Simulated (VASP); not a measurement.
Computed with PBE GGA, VASP's PBE PAW potentials (set 64) (plane waves; VASP).

The input files of a VASP run:

### KPOINTS
```
Automatic mesh
0
Gamma
5 5 3
0 0 0
```

**INCAR**
```
# general
SYSTEM   =  PbI2
PREC     =  Accurate
ENCUT    =  400   # plane-wave cut-off (eV)
LREAL    =  .FALSE.
LASPH    =  .TRUE.   # aspherical one-centre terms
NELECT   =  28.02

# electronic loop
EDIFF    =  1E-6
NELM     =  100
ALGO     =  Normal
LMAXMIX  =  4   # l cut-off of mixed one-centre charges

# smearing
ISMEAR   =  0   # Gaussian
SIGMA    =  0.05

# functional
GGA      =  PE

# ions
ISIF     =  2

# output
LWAVE    =  .FALSE.
LCHARG   =  .FALSE.
```

POSCAR:
```
PbI2
1
    2.3256000000    -4.0280580000     0.0000000000
    2.3256000000     4.0280580000     0.0000000000
    0.0000000000     0.0000000000     7.1196000000
Pb I
1 2
Direct
  0.0000000000   0.0000000000   0.0000000000
  0.3333330000   0.6666670000   0.2680000000
  0.6666670000   0.3333330000   0.7320000000
```

POTCAR, in this order: Pb_d I (PBE.64 set). Program: vasp_std.

Output

**OSZICAR**
```
       N       E                     dE             d eps       ncg     rms          rms(c)
DAV:   1     0.206994196603E+03    0.20699E+03   -0.10403E+04   440   0.111E+03
DAV:   2     0.941776806469E+01   -0.19758E+03   -0.19320E+03   538   0.297E+02
DAV:   3    -0.820036667084E+01   -0.17618E+02   -0.17537E+02   548   0.978E+01
DAV:   4    -0.873004536670E+01   -0.52968E+00   -0.52945E+00   602   0.222E+01
DAV:   5    -0.873718363398E+01   -0.71383E-02   -0.71380E-02   516   0.211E+00    0.333E+00
DAV:   6    -0.850633709318E+01    0.23085E+00   -0.60464E-01   524   0.522E+00    0.226E+00
DAV:   7    -0.849995762737E+01    0.63795E-02   -0.20197E-01   498   0.227E+00    0.112E+00
DAV:   8    -0.850322773973E+01   -0.32701E-02   -0.25682E-02   442   0.152E+00    0.227E-01
DAV:   9    -0.850314764650E+01    0.80093E-04   -0.46067E-03   480   0.533E-01    0.104E-01
DAV:  10    -0.850329290542E+01   -0.14526E-03   -0.54931E-04   454   0.190E-01    0.326E-02
DAV:  11    -0.850331548313E+01   -0.22578E-04   -0.59785E-05   474   0.487E-02    0.149E-02
DAV:  12    -0.850331717607E+01   -0.16929E-05   -0.10060E-05   512   0.189E-02    0.483E-03
DAV:  13    -0.850331726676E+01   -0.90691E-07   -0.78312E-07   286   0.543E-03
   1 F= -.85033173E+01 E0= -.85029598E+01  d E =-.715017E-03
```

File OUTCAR:
```
------------------------ aborting loop because EDIFF is reached ----------------------------------------
  FORCE on cell =-STRESS in cart. coord.  units (eV):
  Direction    XX          YY          ZZ          XY          YZ          ZX
  --------------------------------------------------------------------------------------
  Total        0.1321307      0.1321307      0.0377796      0.0000000      0.0000000     -0.0000000
  in kB        1.5870765      1.5870770      0.4537863      0.0000000      0.0000000     -0.0000000
  external PRESSURE =       1.2093133 kB  Pullay stress =       0.0000000 kB
  volume of cell :      133.39
      direct lattice vectors                 reciprocal lattice vectors
     2.325600000 -4.028058000  0.000000000     0.214998280 -0.124129295  0.000000000
     2.325600000  4.028058000  0.000000000     0.214998280  0.124129295  0.000000000
     0.000000000  0.000000000  7.119600000     0.000000000  0.000000000  0.140457329
  FREE ENERGIE OF THE ION-ELECTRON SYSTEM (eV)
  ---------------------------------------------------
  free  energy   TOTEN  =        -8.5033172668 eV

  energy  without entropy=       -8.5026022494  energy(sigma->0) =       -8.50295976
```
(Selected blocks of OUTCAR.)

The cell is charged, with a uniform compensating background.

The compound is PbI2 in the 1T layered structure. The cell was not relaxed at this level. The k-mesh is coarse (spacing up to 0.31 per Å, 2π included), so the numbers may not be converged in it. The run is one of a series of settings (NELECT = 28.02 against the base run), some of them coarse on purpose.
